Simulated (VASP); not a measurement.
OSZICAR of a VASP run on Mg2Ge (antifluorite):

**OSZICAR**
```
       N       E                     dE             d eps       ncg     rms          rms(c)
DAV:   1     0.795766405183E+02    0.79577E+02   -0.90931E+03   530   0.224E+03
DAV:   2     0.170604999149E+01   -0.77871E+02   -0.76033E+02   525   0.420E+02
DAV:   3    -0.852898895560E+01   -0.10235E+02   -0.10185E+02   645   0.997E+01
DAV:   4    -0.882734510074E+01   -0.29836E+00   -0.29820E+00   625   0.182E+01
DAV:   5    -0.883368635500E+01   -0.63413E-02   -0.63411E-02   652   0.287E+00    0.323E+00
DAV:   6    -0.843178282645E+01    0.40190E+00   -0.57779E-01   645   0.429E+00    0.169E+00
DAV:   7    -0.835069435972E+01    0.81088E-01   -0.28831E-01   635   0.376E+00    0.540E-01
DAV:   8    -0.835159383367E+01   -0.89947E-03   -0.18018E-02   645   0.233E+00    0.125E-01
DAV:   9    -0.835149845459E+01    0.95379E-04   -0.13274E-03   630   0.716E-01    0.259E-02
DAV:  10    -0.835151968925E+01   -0.21235E-04   -0.73053E-05   595   0.783E-02    0.111E-02
DAV:  11    -0.835152660001E+01   -0.69108E-05   -0.13861E-05   565   0.418E-02    0.310E-03
DAV:  12    -0.835152676366E+01   -0.16365E-06   -0.16619E-06   670   0.149E-02    0.115E-03
DAV:  13    -0.835152657189E+01    0.19178E-06   -0.15135E-07   516   0.322E-03    0.428E-04
DAV:  14    -0.835152651186E+01    0.60025E-07   -0.16170E-08   355   0.138E-03
   1 F= -.83515265E+01 E0= -.83515265E+01  d E =0.000000E+00
```

Problem. Which electronic solver shows in the log?

Solution. It is blocked Davidson (ALGO = Normal, or the opening steps of other solvers). The INCAR had ALGO = Normal.

Problem. Can the final energy be trusted as converged?

Solution. Self-consistency was reached. It stopped with EDIFF = 1E-7, NELM = 100 (PBE GGA, plane waves, VASP's PBE PAW potentials (set 64)).

The compound is Mg2Ge in the antifluorite structure. It was relaxed first.
